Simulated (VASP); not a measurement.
# SnGeH2 in VASP: notebook

The runs below take SnGeH2 through single point, relaxation of the atoms, with PBE+D3(BJ).

Program: VASP 6.6.1. These are calculated values, not measurements. Logs are shortened: lines on timing, memory, paths and dates and some standing lists are left out, and cuts for length are marked.

## (1) The undisturbed slab

The cell holds a slab with vacuum, 4 atoms: a = 4.366 Å, b = 4.366 Å, c = 32.000 Å, α = 90.00°, β = 90.00°, γ = 120.00°.

The cell was built by a generator and needn't be a form met in nature.

## (2) Single point, PBE+D3(BJ) (biaxial strain -0.040, atoms relaxed)

INCAR reads:

```
SYSTEM = SnGeH2
PREC = Accurate
ENCUT = 520
EDIFF = 1E-6
ISMEAR = 0
SIGMA = 0.02
LREAL = .FALSE.
LASPH = .TRUE.
NELM = 100
ALGO = Fast
ISIF = 2
LWAVE = .FALSE.
LCHARG = .TRUE.
LDIPOL = .TRUE.
IDIPOL = 3
DIPOL = 0.5 0.5 0.499
GGA = PE
IVDW = 12
LELF = .TRUE.
LVHAR = .TRUE.
LVACPOTAV = .TRUE.
NBANDS = 23
```

KPOINTS reads:

```
Automatic mesh
0
G
  9 9 1
  0 0 0
```

POSCAR reads:

```
SnGeH2
1.0
    4.1908952354      0.0000000000      0.0000000000
   -2.0954476177      3.6294217384      0.0000000000
    0.0000000000      0.0000000000     32.0000000000
Ge Sn H
1 1 2
Direct
    0.3333333333      0.6666666667      0.5136190883
    0.6666666667      0.3333333333      0.4862491315
    0.3333333333      0.6666666667      0.5619450005
    0.6666666667      0.3333333333      0.4322492798
```

Potentials or basis: VASP PAW PBE potentials, release 64 (Ge_d, Sn_d, H).

Run with:

```
cat potpaw_PBE.64/Ge_d/POTCAR potpaw_PBE.64/Sn_d/POTCAR potpaw_PBE.64/H/POTCAR > POTCAR
mpirun -np 1 vasp_std > vasp.out
```

OUTCAR:

```text
SYSTEM = SnGeH2
   PREC = Accurate
   ENCUT = 520
   EDIFF = 1E-6
   ISMEAR = 0
   LREAL = .FALSE.
   LASPH = .TRUE.
   NELM = 100
   ISIF = 2
   GGA = PE
   IVDW = 12
 IVDW          = 12

 ion  position               nearest neighbor table
   1  0.333  0.667  0.514-   3 1.55   2 2.57   2 2.57   2 2.57
   2  0.667  0.333  0.486-   4 1.73   1 2.57   1 2.57   1 2.57
   3  0.333  0.667  0.562-   1 1.55
   4  0.667  0.333  0.432-   2 1.73

  LATTYP: Found a hexagonal cell.
 ALAT       =     4.1908952354
 C/A-ratio  =     7.6356000813

  Lattice vectors:

 A1 = (   4.1908952354,   0.0000000000,   0.0000000000)
 A2 = (  -2.0954476177,   3.6294217384,   0.0000000000)
 A3 = (   0.0000000000,   0.0000000000,  32.0000000000)

Analysis of symmetry for initial positions (statically):
=====================================================================
 Subroutine PRICEL returns:
 Original cell was already a primitive cell.

 Routine SETGRP: Setting up the symmetry group for a
 hexagonal supercell.

 Subroutine GETGRP returns: Found  6 space group operations
 (whereof  6 operations were pure point group operations)
 out of a pool of 24 trial point group operations.

The static configuration has the point symmetry C_3v.

Analysis of symmetry for dynamics (positions and initial velocities):
=====================================================================
 Subroutine PRICEL returns:
 Original cell was already a primitive cell.

 Routine SETGRP: Setting up the symmetry group for a
 hexagonal supercell.

 Subroutine GETGRP returns: Found  6 space group operations
 (whereof  6 operations were pure point group operations)
 out of a pool of 24 trial point group operations.

The dynamic configuration has the point symmetry C_3v.

 Subroutine INISYM returns: Found  6 space group operations
 (whereof  6 operations are pure point group operations),
 and found     1 'primitive' translations

----------------------------------------------------------------------------------------

                                     Primitive cell

  volume of cell :     486.7368

  direct lattice vectors                    reciprocal lattice vectors
     4.190895235  0.000000000  0.000000000     0.238612503  0.137762993  0.000000000
    -2.095447618  3.629421738  0.000000000     0.000000000  0.275525985  0.000000000
     0.000000000  0.000000000 32.000000000     0.000000000  0.000000000  0.031250000

  length of vectors
     4.190895235  4.190895235 32.000000000     0.275525985  0.275525985  0.031250000

  position of ions in fractional coordinates (direct lattice)
     0.333333333  0.666666667  0.513619088
     0.666666667  0.333333333  0.486249132
     0.333333333  0.666666667  0.561945001
     0.666666667  0.333333333  0.432249280

  ion indices of the primitive-cell ions
   primitive index   ion index
                 1           1
                 2           2
                 3           3
                 4           4

----------------------------------------------------------------------------------------

 KPOINTS: Automatic mesh

Automatic generation of k-mesh.
 Grid dimensions read from file:
 generate k-points for:    9    9    1

 Generating k-lattice:

  Cartesian coordinates                     Fractional coordinates (reciprocal lattice)
     0.026512500  0.015306999  0.000000000     0.111111111 -0.000000000  0.000000000
     0.000000000  0.030613998  0.000000000     0.000000000  0.111111111  0.000000000
     0.000000000  0.000000000  0.031250000     0.000000000  0.000000000  1.000000000

  Length of vectors
     0.030613998  0.030613998  0.031250000

  Shift w.r.t. Gamma in fractional coordinates (k-lattice)
     0.000000000  0.000000000  0.000000000

 Subroutine IBZKPT returns following result:
 ===========================================

 Found     12 irreducible k-points:

 Following reciprocal coordinates:
            Coordinates               Weight
  0.000000  0.000000  0.000000      1.000000
  0.111111  0.000000  0.000000      6.000000
  0.222222  0.000000  0.000000      6.000000
  0.333333  0.000000  0.000000      6.000000
  0.444444  0.000000  0.000000      6.000000
  0.111111  0.111111  0.000000      6.000000
  0.222222  0.111111  0.000000     12.000000
  0.333333  0.111111  0.000000     12.000000
  0.444444  0.111111  0.000000      6.000000
  0.222222  0.222222  0.000000      6.000000
  0.333333  0.222222  0.000000     12.000000
  0.333333  0.333333  0.000000      2.000000
   k-points           NKPTS =     12   k-points in BZ     NKDIM =     12   number of bands    NBANDS=     23
   number of dos      NEDOS =    301   number of ions     NIONS =      4
   total plane-waves  NPLWV = 245760
   dimension x,y,z NGX =    32 NGY =   32 NGZ =  240
   dimension x,y,z NGXF=    64 NGYF=   64 NGZF=  480
   ions per type =               1   1   2
   NGX,Y,Z   is equivalent  to a cutoff of  12.69, 12.69, 12.47 a.u.
   NGXF,Y,Z  is equivalent  to a cutoff of  25.39, 25.39, 24.94 a.u.
 SYSTEM =  SnGeH2
   PREC   = accura    normal or accurate (medium, high low for compatibility)
   ISTART =      0    job   : 0-new  1-cont  2-samecut
   ICHARG =      2    charge: 1-file 2-atom 10-const
   ISPIN  =      1    spin polarized calculation?
   LNONCOLLINEAR =      F non collinear calculations
   LSORBIT =      F    spin-orbit coupling
   LASPH  =      T    aspherical Exc in radial PAW
   ENCUT  =  520.0 eV  38.22 Ry    6.18 a.u.   7.79  7.79 59.50*2*pi/ulx,y,z
   NELM   =    100;   NELMIN=  2; NELMDL= -5     # of ELM steps
   EDIFF  = 0.1E-05   stopping-criterion for ELM
   LREAL  =      F    real-space projection
   EDIFFG = 0.1E-04   stopping-criterion for IOM
   NSW    =      0    number of steps for IOM
   IBRION =     -1    ionic relax: 0-MD 1-quasi-New 2-CG
   NFREE  =      0    steps in history (QN), initial steepest desc. (CG)
   ISIF   =      2    stress and relaxation
   ISYM   =      2    0-nonsym 1-usesym 2-fastsym
   POTIM  = 0.5000    time-step for ionic-motion
   TEBEG  =    0.0;   TEEND  =   0.0 temperature during run
   PSTRESS=    0.0 pullay stress
   NELECT =      30.0000    total number of electrons
   NUPDOWN=      -1.0000    fix difference up-down
   EMIN   =  10.00;   EMAX   =-10.00  energy-range for DOS
   EFERMI =   0.00;   METHOD = LEGACY
   ISMEAR =     0;   SIGMA  =   0.02  broadening in eV -4-tet -1-fermi 0-gaus
   EFERMI_NEDOS =   21; number of points for ismear=-14 and -15
   IALGO  =     68    algorithm
   IMIX   =      4    mixing-type and parameters
     AMIX     =   0.40;   BMIX     =  1.00
     AMIX_MAG =   1.60;   BMIX_MAG =  1.00
  volume/ion in A,a.u.               =     121.68       821.17
  Fermi-wavevector in a.u.,A,eV,Ry     =   0.646672  1.222032  5.689742  0.418184
  Thomas-Fermi vector in A             =   1.714730
   LORBIT       =      0    0 simple, 1 ext, 2 COOP (PROOUT), +10 PAW based schemes
   GGA     = PE    functional components
   LHFCALC =     F    Hartree Fock is set to
   AEXX    =    0.0000 exact exchange contribution
   IVDW    =    12    specifies the selected vdW correction
   LEPSILON=     F    determine dielectric tensor
   LRPA    =     F    only Hartree local field effects (RPA)
 non-spin polarized calculation
 RMM-DIIS sequential band-by-band and
 Gauss-broadening in eV      SIGMA  =   0.02
  energy-cutoff  :      520.00
  volume of cell :      486.74
 maximum number of plane-waves:     13146
 NGX is ok and might be reduce to    32
   NGX = 15   NGY = 15   NGZ =119

 dipolmoment           0.000000      0.000000      0.001225 electrons x Angstroem

 number of electron      30.0000002 magnetization

 dipolmoment           0.000000      0.000000     -0.012759 electrons x Angstroem

 Free energy of the ion-electron system (eV)
  ---------------------------------------------------
  ext. energy  EPLUGINS =         0.00000000
  ---------------------------------------------------
  free energy    TOTEN  =       -14.34763370 eV

  energy without entropy =      -14.34763370  energy(sigma->0) =      -14.34763370

 E-fermi :  -3.2415     XC(G=0):  -1.6512

 val. band max:       -3.3385875820   @ k =   0.0000   0.0000   0.0000
 cond. band min:      -2.0929252995   @ k =   0.0000   0.0000   0.0000
 fundamental gap:      1.2456622826
 Fermi energy:        -3.2415266903

 k-point     1 :       0.0000    0.0000    0.0000
  band No.  band energies     occupation
      1     -27.5175      2.00000
      2     -27.5175      2.00000
      3     -27.5036      2.00000
      4     -27.4640      2.00000
      5     -27.4640      2.00000
      6     -24.4946      2.00000
[... 15 lines left out ...]
     22       1.2727      0.00000
     23       1.6828      0.00000

 k-point     2 :       0.1111    0.0000    0.0000
  band No.  band energies     occupation
      1     -27.5176      2.00000
      2     -27.5176      2.00000
      3     -27.5037      2.00000
      4     -27.4639      2.00000
      5     -27.4635      2.00000
      6     -24.4949      2.00000
[... 15 lines left out ...]
     22       1.3867      0.00000
     23       1.7693      0.00000

 k-point     3 :       0.2222    0.0000    0.0000
  band No.  band energies     occupation
      1     -27.5176      2.00000
      2     -27.5175      2.00000
      3     -27.5039      2.00000
      4     -27.4635      2.00000
      5     -27.4623      2.00000
      6     -24.4969      2.00000
[... 15 lines left out ...]
     22       1.8789      0.00000
     23       2.0732      0.00000
[... 183 lines left out ...]
 k-point    11 :       0.3333    0.2222    0.0000
  band No.  band energies     occupation
      1     -27.5219      2.00000
      2     -27.5121      2.00000
      3     -27.5052      2.00000
      4     -27.4627      2.00000
      5     -27.4599      2.00000
      6     -24.4969      2.00000
[... 15 lines left out ...]
     22       3.6123      0.00000
     23       4.0694      0.00000

 k-point    12 :       0.3333    0.3333    0.0000
  band No.  band energies     occupation
      1     -27.5227      2.00000
      2     -27.5111      2.00000
      3     -27.5053      2.00000
      4     -27.4626      2.00000
      5     -27.4598      2.00000
      6     -24.4953      2.00000
[... 15 lines left out ...]
     22       3.7432      0.00000
     23       3.8308      0.00000

------------------------ aborting loop because EDIFF is reached ----------------------------------------

 vacuum level on the upper side and lower side of the slab       (xc-potential included)        -0.180        -0.080

 Edisp (eV)   -0.36744

 E8    (eV) :    -0.1672

  FORCE on cell =-STRESS in cart. coord.  units (eV):
  Direction    XX          YY          ZZ          XY          YZ          ZX
  --------------------------------------------------------------------------------------
  -------------------------------------------------------------------------------------
  Total       2.07606     2.07606    -0.11401     0.00000    -0.00000    -0.00000
  in kB       6.83370     6.83370    -0.37529     0.00000    -0.00000    -0.00000
  external pressure =        4.43 kB  Pullay stress =        0.00 kB

 VOLUME and BASIS-vectors are now :
 -----------------------------------------------------------------------------
  energy-cutoff  :      520.00
  volume of cell :      486.74
      direct lattice vectors                 reciprocal lattice vectors
     4.190895235  0.000000000  0.000000000     0.238612503  0.137762993  0.000000000
    -2.095447618  3.629421738  0.000000000     0.000000000  0.275525985  0.000000000
     0.000000000  0.000000000 32.000000000     0.000000000  0.000000000  0.031250000

 POSITION                                       TOTAL-FORCE (eV/Angst)
 -----------------------------------------------------------------------------------
     -0.00000      2.41961     16.43581        -0.000000      0.000000      0.027808
      2.09545      1.20981     15.55997         0.000000      0.000000     -0.017975
     -0.00000      2.41961     17.98224        -0.000000      0.000000     -0.028079
      2.09545      1.20981     13.83198         0.000000      0.000000      0.018247
 -----------------------------------------------------------------------------------
    total drift:                               -0.000001      0.000000     -0.001041

  FREE ENERGIE OF THE ION-ELECTRON SYSTEM (eV)
  ---------------------------------------------------
  free  energy   TOTEN  =       -14.7150741267 eV

  energy  without entropy=      -14.7150741267  energy(sigma->0) =      -14.71507413

 vacuum level on the upper side and lower side of the slab         1.105         1.256
```

Wall time 2.2 min (1 thread of Intel Xeon 6975P-C (Granite Rapids), shared host); peak memory 0.65 GiB.

Results:

```yaml
Free_energy: -14.7151 eV
Largest_force: 0.028 eV/Å
Band_gap_on_the_k_mesh: 1.25 eV, direct
Dispersion_energy_per_atom: -0.092 eV
Ionisation_potential_of_the_upper_face: 4.44 eV
```

Forces in eV/Å, atoms in the order of the input:
```
Ge   0.000  0.000  0.028
Sn   0.000  0.000 -0.018
H    0.000  0.000 -0.028
H    0.000  0.000  0.018
```

Levels at points of the mesh, in eV from the valence-band top:
```tsv
k point	band 12	band 13	band 14	band 15	band 16	band 17	band 18	band 19
(0.00, 0.00, 0.00)	-6.26	-2.90	0.00	0.00	1.25	3.07	3.84	3.84
```

Caveat: spin-orbit coupling is left out, which moves the levels of the heavy elements.

(Part 1 of 2 ends here.)
